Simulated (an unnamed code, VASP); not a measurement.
**Two plane-wave programs on TeWS**

```
W S Te
1.0
     3.33004    0.00000    0.00000
    -1.66502    2.88390    0.00000
     0.00000    0.00000   32.00000
W S Te
1 1 1
Direct
  0.00000 0.00000 0.50449
  0.33333 0.66667 0.55097
  0.33333 0.66667 0.44453
```

The cell was built by a generator and needn't be a form met in nature.

Alike in both runs: functional PBE; dispersion D3(BJ); k mesh 6 × 6 × 1; occupations gaussian, width 0.1 eV; no spin polarisation.

The unnamed code relaxed the structure, and its values are those at the end. VASP's run is a single point on that final structure, the one shown.

```csv
,VASP,unnamed code
version,VASP 6.6.1,unnamed code
potentials or method,"VASP PAW PBE potentials, release 64 (W_sv, S, Te)","scalar-relativistic, plane waves, PAW"
plane-wave cutoff (eV),520,420
valence electrons in the cell,26,36
```

VASP gave:

```
gap on the k mesh at the Fermi level (eV) : 1.38
least direct gap on the mesh (eV)         : 1.67
rms of the force components (eV/Å)        : 0.006
```

Task: Estimate the unnamed code's values.

Result: gap on the k mesh at the Fermi level (eV): 1.37; least direct gap on the mesh (eV): 1.67; rms of the force components (eV/Å): 0.000.

The two sets of potentials don't hold the same shells in valence. The unnamed code warned: «dispersion_switch_in_reach».

Caveats: spin-orbit coupling is left out, which moves the levels of the heavy elements. A hybrid or GW would open this gap; PBE tends to underestimate it.

Run times:

- unnamed code: 75 s of wall time on 1 thread of an Intel Xeon Platinum 8375C (Ice Lake), started by `dft run input.yaml --threads 1 --pin off --max-ram 3072MiB --backend cpu --events-out ev --progress --plain --runs-dir out`.

Each time is that of a single run on a shared host, so it is rough. The unnamed code's time covers its whole relaxation, of 12 steps. The unnamed code was a development build. These times show the scale of the cost.
